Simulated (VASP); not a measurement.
VASP runs on GaSb (zinc blende) share one base input (PBE GGA, plane waves, VASP's PBE PAW potentials (set 64)) and change the settings named in each case.

**KPOINTS**
```
Automatic mesh
0
Gamma
7 7 7
0 0 0
```

INCAR:
```
SYSTEM = GaSb
PREC = Accurate
ENCUT = 400
EDIFF = 1E-6
NELM = 100
ALGO = Normal
LREAL = .FALSE.
LASPH = .TRUE.
ISMEAR = 0
SIGMA = 0.05
GGA = PE
LMAXMIX = 4
LWAVE = .FALSE.
LCHARG = .FALSE.
ISIF = 2
```

POSCAR:
```
GaSb
1
    0.0000000000     3.1012540000     3.0807420000
    3.1128740000     0.0000000000     3.0807420000
    3.1128740000     3.1012540000     0.0000000000
Ga Sb
1 1
Direct
  0.0000000000   0.0000000000   0.0000000000
  0.2425810000   0.2574190000   0.2574190000
```

POTCAR, in this order: Ga_d Sb (PBE.64 set). Program: vasp_std.

| change | E(σ→0) (eV/atom) | pressure (GPa) | −TS (eV) | irreducible k-points |
|---|---|---|---|---|
| base run | -3.6747 | 0.39 | 0.0000 | 100 |
| KPOINTS 1×1×1 Γ-centred mesh | 4.2973 | 71.10 | -0.0737 | 1 |
| KPOINTS 4×4×4 Γ-centred mesh | -3.5893 | 1.03 | -0.0001 | 24 |
| KPOINTS 8×8×8 Γ-centred mesh | -3.6782 | 0.36 | 0.0000 | 150 |
| KPOINTS 9×9×9 Γ-centred mesh | -3.6799 | 0.35 | 0.0000 | 205 |
| KPOINTS 11×11×11 Γ-centred mesh | -3.6812 | 0.35 | 0.0000 | 366 |
| KPOINTS 12×12×12 Γ-centred mesh | -3.6814 | 0.34 | 0.0000 | 476 |
 Unless said otherwise, spin-orbit coupling is left out, though it shifts the bands of the heavy elements here.

Left out are runs that ran out of time, are held back, or changed the cell or the kind of run, fixed moments of cells without a moment, rows past the twelfth, gaps on odd meshes, pressures of charged cells and columns that move by less than the noise.

The compound is GaSb in the zinc blende structure. The cell was not relaxed at this level, it is distorted from the ideal structure.
